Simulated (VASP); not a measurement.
These are PBEsol GGA, VASP's PBE PAW potentials (set 64) (plane waves; VASP) values and carry that method's errors.

A VASP calculation is set up with these files.

**POSCAR**
```
CdSe
1
   -0.0000000000     3.0396860784     3.0396860784
    3.0396860784     0.0000000000     3.0396860784
    3.0396860784     3.0396860784    -0.0000000000
Cd Se
1 1
Direct
  0.0000000000   0.0000000000   0.0000000000
  0.2500000000   0.2500000000   0.2500000000
```

**KPOINTS**
```
Automatic mesh
0
Gamma
17 17 17
0 0 0
```

**INCAR**
```
SYSTEM = CdSe
PREC = Accurate
ENCUT = 400
EDIFF = 1E-7
NELM = 100
ALGO = Normal
LREAL = .FALSE.
LASPH = .TRUE.
ISMEAR = 0
SIGMA = 0.01
GGA = PS
LMAXMIX = 4
LWAVE = .FALSE.
LCHARG = .FALSE.
LOPTICS = .TRUE.
NBANDS = 39
NEDOS = 1001
CSHIFT = 0.1
```

POTCAR, in this order: Cd Se (PBE.64 set). Program: vasp_std.

Output

File OSZICAR:
```
       N       E                     dE             d eps       ncg     rms          rms(c)
DAV:   1     0.125250912904E+03    0.12525E+03   -0.62604E+03 13486   0.334E+02
DAV:   2    -0.447204402694E+00   -0.12570E+03   -0.10983E+03 15069   0.124E+02
DAV:   3    -0.653439668995E+01   -0.60872E+01   -0.60333E+01 15902   0.296E+01
DAV:   4    -0.655564478903E+01   -0.21248E-01   -0.21246E-01 14801   0.185E+00
DAV:   5    -0.655570674529E+01   -0.61956E-04   -0.61956E-04 15308   0.861E-02    0.630E+00
DAV:   6    -0.620416483837E+01    0.35154E+00   -0.15662E-01 15186   0.399E+00    0.491E+00
DAV:   7    -0.617757275931E+01    0.26592E-01   -0.43338E-02 15711   0.849E-01    0.230E+00
DAV:   8    -0.617620724253E+01    0.13655E-02   -0.10979E-02 14729   0.553E-01    0.191E-01
DAV:   9    -0.617611197653E+01    0.95266E-04   -0.38135E-04 15481   0.130E-01    0.737E-02
DAV:  10    -0.617615799272E+01   -0.46016E-04   -0.61636E-05 15027   0.329E-02    0.421E-02
DAV:  11    -0.617617594511E+01   -0.17952E-04   -0.80016E-06 15143   0.101E-02    0.638E-03
DAV:  12    -0.617617687588E+01   -0.93077E-06   -0.59475E-07 15489   0.273E-03    0.289E-03
DAV:  13    -0.617617710278E+01   -0.22690E-06   -0.21654E-07 14968   0.159E-03    0.856E-04
DAV:  14    -0.617617710593E+01   -0.31444E-08   -0.65106E-09 11058   0.422E-04
   1 F= -.61761771E+01 E0= -.61761771E+01  d E =-.206721E-36
 imaginary and real dielectric function
```

OUTCAR:
```
------------------------ aborting loop because EDIFF is reached ----------------------------------------
  FORCE on cell =-STRESS in cart. coord.  units (eV):
  Direction    XX          YY          ZZ          XY          YZ          ZX
  --------------------------------------------------------------------------------------
  Total        0.0078740      0.0078740      0.0078740      0.0000000      0.0000000      0.0000000
  in kB        0.2245909      0.2245909      0.2245909      0.0000000      0.0000000      0.0000000
  external PRESSURE =       0.2245909 kB  Pullay stress =       0.0000000 kB
  volume of cell :       56.17
      direct lattice vectors                 reciprocal lattice vectors
     0.000000000  3.039686078  3.039686078    -0.164490670  0.164490670  0.164490670
     3.039686078  0.000000000  3.039686078     0.164490670 -0.164490670  0.164490670
     3.039686078  3.039686078  0.000000000     0.164490670  0.164490670 -0.164490670
  FREE ENERGIE OF THE ION-ELECTRON SYSTEM (eV)
  ---------------------------------------------------
  free  energy   TOTEN  =        -6.1761771059 eV

  energy  without entropy=       -6.1761771059  energy(sigma->0) =       -6.17617711

 plasma frequency squared (from intraband transitions) (eV^2)
  --------------------------------------------------------------------------------------
       0.000       0.000      -0.000
       0.000       0.000       0.000
      -0.000       0.000       0.000

 plasma frequency squared (from interband transitions, int dw w eps(2)(w)) (eV^2)
  --------------------------------------------------------------------------------------
     310.458       0.000       0.000      -0.000      -0.000      -0.000
       0.000       0.000     310.458       0.000       0.000       0.000
      -0.000       0.000       0.000      -0.000     310.458       0.000
```
(Selected blocks of OUTCAR.)

The dielectric response may not be converged in the k-mesh; for small gaps it tends to come out too large.

The compound is CdSe in the zinc blende structure, whereas wurtzite is the usual form. It was relaxed first.
